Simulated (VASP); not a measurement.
Computed with PBE GGA, VASP's PBE PAW potentials (set 64) (plane waves; VASP).

A VASP calculation is set up with these files.

### INCAR
```
ALGO = Normal
IBRION = 2
LMAXMIX = 4   # l cut-off of mixed one-centre charges
LASPH = .True.
ISMEAR = 0   # Gaussian
ISIF = 3   # ions, shape and volume
EDIFFG = -0.02
NELM = 100
EDIFF = 1E-6
LWAVE = .False.
LCHARG = .False.
ENCUT = 620   # plane-wave cut-off (eV)
SYSTEM = CdF2
PREC = Accurate
NSW = 40   # most ionic steps
PSTRESS = 50   # kbar
SIGMA = 0.05   # width (eV)
GGA = PE   # PBE
LREAL = .False.   # projection in real space or not
```

File POSCAR:
```
CdF2
1
   -0.0000000000     2.7007304137     2.7007304137
    2.7007304137     0.0000000000     2.7007304137
    2.7007304137     2.7007304137    -0.0000000000
Cd F
1 2
Direct
  0.0000000000   0.0000000000   0.0000000000
  0.2500000000   0.2500000000   0.2500000000
  0.7500000000   0.7500000000   0.7500000000
```

**KPOINTS**
```
K-points
0
Gamma
7 7 7
0 0 0
```

POTCAR, in this order: Cd F (PBE.64 set). Program: vasp_std.

### Question
What does the run give for the energy per atom (σ→0), without the pV term?

### Answer

energy per atom (σ→0): -3.625 eV/atom

**OSZICAR**
```
...
DAV:   8    -0.108834920347E+02    0.68391E-02   -0.15963E-01   740   0.418E+00    0.721E-01
DAV:   9    -0.108743670025E+02    0.91250E-02   -0.42306E-02   871   0.262E+00    0.924E-02
DAV:  10    -0.108749359274E+02   -0.56892E-03   -0.29936E-03   702   0.697E-01    0.114E-01
DAV:  11    -0.108750166960E+02   -0.80769E-04   -0.13841E-04   737   0.153E-01    0.398E-02
DAV:  12    -0.108750459219E+02   -0.29226E-04   -0.57425E-05   700   0.714E-02    0.177E-02
DAV:  13    -0.108750478555E+02   -0.19336E-05   -0.52488E-06   753   0.206E-02    0.468E-03
DAV:  14    -0.108750477587E+02    0.96827E-07   -0.91053E-07   518   0.148E-02
   1 F= -.96455348E+01 E0= -.96455348E+01  d E =-.964553E+01
```

The compound is CdF2 in the fluorite structure. It was relaxed first under an external pressure of 5 GPa. With PSTRESS set, F and E0 in the last line of OSZICAR include the pV term; the energy per atom above doesn't.
